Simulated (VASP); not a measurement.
Computed with PBE GGA, VASP's PBE PAW potentials (set 64) (plane waves; VASP 6.6.1).

Input for VASP

### POSCAR
```
CdI2
1
    4.3005770000     0.0000000000     0.0000000000
   -2.1502880000     3.7244090000     0.0000000000
    0.0000000000     0.0000000000    58.4442950000
Cd I
8 16
Direct
  0.0000000000   0.0000000000   0.5000000000
  0.0000000000   0.0000000000   0.7500000000
  0.0000000000   0.0000000000   0.2500000000
  0.3333330000   0.6666670000   0.3750000000
  0.6666670000   0.3333330000   0.6250000000
  0.0000000000   0.0000000000   0.0000000000
  0.3333330000   0.6666670000   0.1250000000
  0.6666670000   0.3333330000   0.8750000000
  0.0000000000   0.0000000000   0.5954000000
  0.0000000000   0.0000000000   0.4046000000
  0.6666670000   0.3333330000   0.9705000000
  0.3333330000   0.6666670000   0.0295000000
  0.6666670000   0.3333330000   0.3454000000
  0.3333330000   0.6666670000   0.6546000000
  0.0000000000   0.0000000000   0.1546000000
  0.0000000000   0.0000000000   0.8454000000
  0.3333330000   0.6666670000   0.7795000000
  0.6666670000   0.3333330000   0.2205000000
  0.3333330000   0.6666670000   0.5295000000
  0.6666670000   0.3333330000   0.4705000000
  0.3333330000   0.6666670000   0.9046000000
  0.6666670000   0.3333330000   0.0954000000
  0.6666670000   0.3333330000   0.7205000000
  0.3333330000   0.6666670000   0.2795000000
```

INCAR:
```
SYSTEM = CdI2
PREC = Accurate
ENCUT = 450
EDIFF = 1E-6
NELM = 100
ALGO = Normal
LREAL = Auto
LASPH = .TRUE.
ISMEAR = 0
SIGMA = 0.05
GGA = PE
LMAXMIX = 4
LWAVE = .FALSE.
LCHARG = .FALSE.
ISIF = 2
```

File KPOINTS:
```
Automatic mesh
0
Gamma
3 3 1
0.5 0.5 0.5
```

POTCAR, in this order: Cd I (PBE.64 set). Program: vasp_std.

Output

OSZICAR:
```
       N       E                     dE             d eps       ncg     rms          rms(c)
DAV:   1     0.134467118217E+04    0.13447E+04   -0.81313E+04   992   0.127E+03
DAV:   2     0.621951508027E+02   -0.12825E+04   -0.12476E+04  1176   0.292E+02
DAV:   3    -0.447632109563E+02   -0.10696E+03   -0.10608E+03  1132   0.824E+01
DAV:   4    -0.473693467029E+02   -0.26061E+01   -0.26015E+01  1144   0.126E+01
DAV:   5    -0.474156089238E+02   -0.46262E-01   -0.46244E-01  1128   0.189E+00    0.172E+01
DAV:   6    -0.448488296272E+02    0.25668E+01   -0.51480E+00  1088   0.947E+00    0.149E+01
DAV:   7    -0.447067137361E+02    0.14212E+00   -0.28990E+00  1056   0.427E+00    0.378E+00
DAV:   8    -0.446515750540E+02    0.55139E-01   -0.45211E-01  1044   0.287E+00    0.199E+00
DAV:   9    -0.446511406913E+02    0.43436E-03   -0.50547E-02  1096   0.831E-01    0.441E-01
DAV:  10    -0.446499818930E+02    0.11588E-02   -0.99602E-03  1036   0.445E-01    0.128E-01
DAV:  11    -0.446499916617E+02   -0.97687E-05   -0.88426E-04  1072   0.938E-02    0.998E-02
DAV:  12    -0.446500251303E+02   -0.33469E-04   -0.70068E-05  1104   0.250E-02    0.642E-02
DAV:  13    -0.446500473894E+02   -0.22259E-04   -0.52859E-05  1072   0.208E-02    0.679E-02
DAV:  14    -0.446500459371E+02    0.14523E-05   -0.70167E-06  1048   0.884E-03    0.319E-02
DAV:  15    -0.446500463013E+02   -0.36423E-06   -0.11518E-06   608   0.242E-03
   1 F= -.44650046E+02 E0= -.44650046E+02  d E =-.184282E-12
```

File OUTCAR:
```
------------------------ aborting loop because EDIFF is reached ----------------------------------------
  FORCE on cell =-STRESS in cart. coord.  units (eV):
  Direction    XX          YY          ZZ          XY          YZ          ZX
  --------------------------------------------------------------------------------------
  Total        1.1659431      1.1659431      1.8167441      0.0000002      0.0000000     -0.0000000
  in kB        1.9955459      1.9955459      3.1094110      0.0000003      0.0000000     -0.0000000
  external PRESSURE =       2.3668343 kB  Pullay stress =       0.0000000 kB
  volume of cell :      936.11
      direct lattice vectors                 reciprocal lattice vectors
     4.300577000  0.000000000  0.000000000     0.232526938  0.134249456  0.000000000
    -2.150288000  3.724409000  0.000000000     0.000000000  0.268498975  0.000000000
     0.000000000  0.000000000 58.444295000     0.000000000  0.000000000  0.017110310
  FREE ENERGIE OF THE ION-ELECTRON SYSTEM (eV)
  ---------------------------------------------------
  free  energy   TOTEN  =       -44.6500463013 eV

  energy  without entropy=      -44.6500463013  energy(sigma->0) =      -44.65004630
```
(Selected blocks of OUTCAR.)

The structure comes from a computed database's CdI2 entry; how it stands against other phases isn't given here. The cell was not relaxed at this level. The k-mesh is coarse (spacing up to 0.56 per Å, 2π included), so the numbers may not be converged in it. The run is one of a series of settings (ENCUT = 450 against the base run), some of them coarse on purpose.
